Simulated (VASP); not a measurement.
All values below come from PBE GGA with D3 dispersion (Becke-Johnson damping), VASP's PBE PAW potentials (set 64) (plane waves; VASP).

The input files of a VASP run:

KPOINTS_OPT:
```
k-points along high-symmetry lines
15
Line-mode
Reciprocal
  0.000000   0.000000   0.000000 ! GAMMA
  0.500000   0.000000   0.000000 ! M

  0.500000   0.000000   0.000000 ! M
  0.333333   0.333333   0.000000 ! K

  0.333333   0.333333   0.000000 ! K
  0.000000   0.000000   0.000000 ! GAMMA
```

### INCAR
```
ALGO = Normal
DIPOL = 0.5 0.5 0.5
EDIFF = 1E-6
ENCUT = 400
GGA = PE
IDIPOL = 3
ISIF = 2
ISMEAR = 0
ISYM = 0
IVDW = 12
LASPH = .TRUE.
LCHARG = .FALSE.
LDIPOL = .TRUE.
LMAXMIX = 4
LORBIT = 11
LREAL = .FALSE.
LVHAR = .TRUE.
LWAVE = .FALSE.
NELM = 100
PREC = Accurate
SIGMA = 0.05
SYSTEM = SnSe2 monolayer
```

**KPOINTS**
```
Automatic mesh
0
Gamma
12 12 1
0 0 0
```

### POSCAR
```
SnSe2 monolayer
1
    3.7550026197     0.0000000000     0.0000000000
   -1.8775013098     3.2519279103     0.0000000000
    0.0000000000     0.0000000000    18.8552502820
Se Sn
2 1
Direct
  0.6666670000   0.3333330000   0.4138195809
  0.3333330000   0.6666670000   0.5861804191
  0.0000000000   0.0000000000   0.5000000000
```

POTCAR, in this order: Se Sn_d (PBE.64 set). Program: vasp_std.

Output of the run:

OSZICAR:
```
       N       E                     dE             d eps       ncg     rms          rms(c)
DAV:   1     0.170961540058E+03    0.17096E+03   -0.10256E+04  2932   0.106E+03
DAV:   2     0.504185430723E+01   -0.16592E+03   -0.16347E+03  3401   0.249E+02
DAV:   3    -0.116670520781E+02   -0.16709E+02   -0.16602E+02  3128   0.966E+01
DAV:   4    -0.120672147343E+02   -0.40016E+00   -0.39999E+00  3450   0.177E+01
DAV:   5    -0.120779807675E+02   -0.10766E-01   -0.10765E-01  3961   0.271E+00    0.500E+00
DAV:   6    -0.118304500611E+02    0.24753E+00   -0.61823E-01  3891   0.868E+00    0.323E+00
DAV:   7    -0.118094219491E+02    0.21028E-01   -0.22261E-01  3197   0.345E+00    0.524E-01
DAV:   8    -0.118065203739E+02    0.29016E-02   -0.22690E-02  3628   0.166E+00    0.274E-01
DAV:   9    -0.118065471755E+02   -0.26802E-04   -0.19859E-03  3452   0.326E-01    0.609E-02
DAV:  10    -0.118065072376E+02    0.39938E-04   -0.15524E-04  3982   0.131E-01    0.326E-02
DAV:  11    -0.118064960276E+02    0.11210E-04   -0.14884E-04  3469   0.607E-02    0.146E-02
DAV:  12    -0.118065240994E+02   -0.28072E-04   -0.10145E-05  2915   0.171E-02    0.108E-02
DAV:  13    -0.118066263068E+02   -0.10221E-03   -0.43009E-05  2941   0.212E-02    0.700E-03
DAV:  14    -0.118066599110E+02   -0.33604E-04   -0.64215E-06  2869   0.928E-03    0.441E-03
DAV:  15    -0.118066774831E+02   -0.17572E-04   -0.17484E-06  2866   0.718E-03    0.208E-03
DAV:  16    -0.118066936215E+02   -0.16138E-04   -0.72933E-07  2759   0.448E-03    0.118E-03
DAV:  17    -0.118066999806E+02   -0.63592E-05   -0.29715E-07  2752   0.222E-03    0.138E-03
DAV:  18    -0.118067093591E+02   -0.93785E-05   -0.48484E-07  2354   0.333E-03    0.551E-04
DAV:  19    -0.118067112070E+02   -0.18479E-05   -0.58447E-08  2718   0.874E-04    0.249E-04
DAV:  20    -0.118067124879E+02   -0.12809E-05   -0.59136E-08  2363   0.646E-04    0.242E-04
DAV:  21    -0.118067125635E+02   -0.75637E-07   -0.12497E-09  2150   0.223E-04
   1 F= -.12591136E+02 E0= -.12591136E+02  d E =-.150686E-14
       N       E                     dE             ncg
```

**OUTCAR**
```
------------------------ aborting loop because EDIFF is reached ----------------------------------------
 Edisp (eV)   -0.78442
  FORCE on cell =-STRESS in cart. coord.  units (eV):
  Direction    XX          YY          ZZ          XY          YZ          ZX
  --------------------------------------------------------------------------------------
  Total       1.16611     1.16608    -0.05909    -0.00003    -0.00001     0.00002
  in kB       8.11461     8.11438    -0.41121    -0.00018    -0.00010     0.00016
  external pressure =        5.27 kB  Pullay stress =        0.00 kB
  volume of cell :      230.24
      direct lattice vectors                 reciprocal lattice vectors
     3.755002620  0.000000000  0.000000000     0.266311399  0.153754946  0.000000000
    -1.877501310  3.251927910  0.000000000     0.000000000  0.307509892  0.000000000
     0.000000000  0.000000000 18.855250282     0.000000000  0.000000000  0.053035626
 POSITION                                       TOTAL-FORCE (eV/Angst)
 -----------------------------------------------------------------------------------
      1.87750      1.08397      7.80267        -0.000007      0.000004      0.008018
     -0.00000      2.16795     11.05258         0.000007     -0.000004     -0.008018
      0.00000      0.00000      9.42763        -0.000000      0.000000     -0.000000
 -----------------------------------------------------------------------------------
    total drift:                               -0.000000      0.000000     -0.000000
  FREE ENERGIE OF THE ION-ELECTRON SYSTEM (eV)
  ---------------------------------------------------
  free  energy   TOTEN  =       -12.5911360203 eV

  energy  without entropy=      -12.5911360203  energy(sigma->0) =      -12.59113602

 total charge

# of ion       s       p       d       tot
------------------------------------------
    1        1.484   2.314   0.027   3.825
    2        1.484   2.314   0.027   3.825
    3        1.056   1.028  10.104  12.188
--------------------------------------------------
tot          4.024   5.656  10.157  19.837
```
(Selected blocks of OUTCAR.)

The cell holds a wide vacuum, so values per volume refer to the whole cell.

The cell is a sheet with vacuum, built from a generated structure and compressed by 2% along both in-plane directions, hence the in-plane stress.
